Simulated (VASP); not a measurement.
LaP in VASP 6.6.1, single-point calculation

INCAR

```
ISIF = 2
NELM = 120
LWAVE = .FALSE.
NBANDS = 15
LASPH = .TRUE.
PREC = Accurate
ISMEAR = -1
NSW = 0
ENCUT = 520
EDIFF = 1E-7
LREAL = .FALSE.
IBRION = -1
NELECT = 15.98
SIGMA = 0.02
METAGGA = MBJ
LCHARG = .FALSE.
```

KPOINTS

```
KPOINTS created by Atomic Simulation Environment
0
Gamma
8 8 8
0 0 0
```

POSCAR

```
La P
 1.0000000000000000
     0.0000000000000000    2.9463207793000001    3.0697799269999999
     2.9463207793000001    0.0000000000000000    3.0697799269999999
     2.9463207793000001    2.9463207793000001    0.0000000000000000
 La  P
   1   1
Cartesian
  0.0000000000000000  0.0000000000000000  0.0000000000000000
  2.9463207792999997  2.9463207792999997  3.0697799269999999
```

The recommended PBE PAW datasets give the neutral cell 16 valence electrons.

Command

```
mpirun -np 1 vasp_std
```

OSZICAR

```
N       E                     dE             d eps       ncg     rms          rms(c)
DAV:   1     0.545886268194E+03    0.54589E+03   -0.54793E+03  1770   0.138E+03
DAV:   2     0.439587981441E+03   -0.10630E+03   -0.91343E+02  2325   0.182E+02
DAV:   3     0.427430861026E+03   -0.12157E+02   -0.11380E+02  2143   0.804E+01
DAV:   4     0.426383922029E+03   -0.10469E+01   -0.10236E+01  3141   0.202E+01
DAV:   5     0.426372152783E+03   -0.11769E-01   -0.11618E-01  2267   0.212E+00    0.271E+01
DAV:   6     0.407237296479E+03   -0.19135E+02   -0.67259E+02  3396   0.334E+02    0.206E+01
DAV:   7     0.428193202615E+03    0.20956E+02   -0.51666E+01  2724   0.884E+01    0.125E+01
DAV:   8     0.428679898968E+03    0.48670E+00   -0.12201E+01  3168   0.348E+01    0.937E+00
DAV:   9     0.429453673677E+03    0.77377E+00   -0.14151E+00  3194   0.933E+00    0.722E+00
DAV:  10     0.431393929906E+03    0.19403E+01   -0.40052E+00  3052   0.155E+01    0.419E+00
DAV:  11     0.431502123551E+03    0.10819E+00   -0.50340E+00  3215   0.202E+01    0.396E+00
DAV:  12     0.395299671909E+03   -0.36202E+02   -0.30277E+02  3402   0.765E+01    0.434E+01
DAV:  13     0.315375941600E+03   -0.79924E+02   -0.63067E+02  2526   0.262E+02    0.603E+01
```

Standard output (part)

```
POSCAR found type information on POSCAR LaP
 POSCAR found :  2 types and       2 ions
 LDA part: xc-table for (None), standard interpolation
 POSCAR, INCAR and KPOINTS ok, starting setup
 WAVECAR not read
 entering main loop
 the old and the new charge density differ
    0.271E+01
|     EEEEEEE  RRRRRR   RRRRRR   OOOOOOO  RRRRRR      ###     ###     ###     |
|     E        R     R  R     R  O     O  R     R     ###     ###     ###     |
|     E        R     R  R     R  O     O  R     R     ###     ###     ###     |
|     EEEEE    RRRRRR   RRRRRR   O     O  RRRRRR       #       #       #      |
|     E        R    R   R    R   O     O  R    R      ###     ###     ###     |
|     EEEEEEE  R     R  R     R  OOOOOOO  R     R     ###     ###     ###     |
|     EDDAV: Call to ZHEGV failed. Returncode = 7 1 8                         |
|       ---->  I REFUSE TO CONTINUE WITH THIS SICK JOB ... BYE!!! <----       |
```

VASP stopped with an error.

The cell is charged and sits in a uniform background.

The run took about 58 s on one core of a shared host (Intel Xeon Platinum 8488C) and held 0.22 GiB at most.
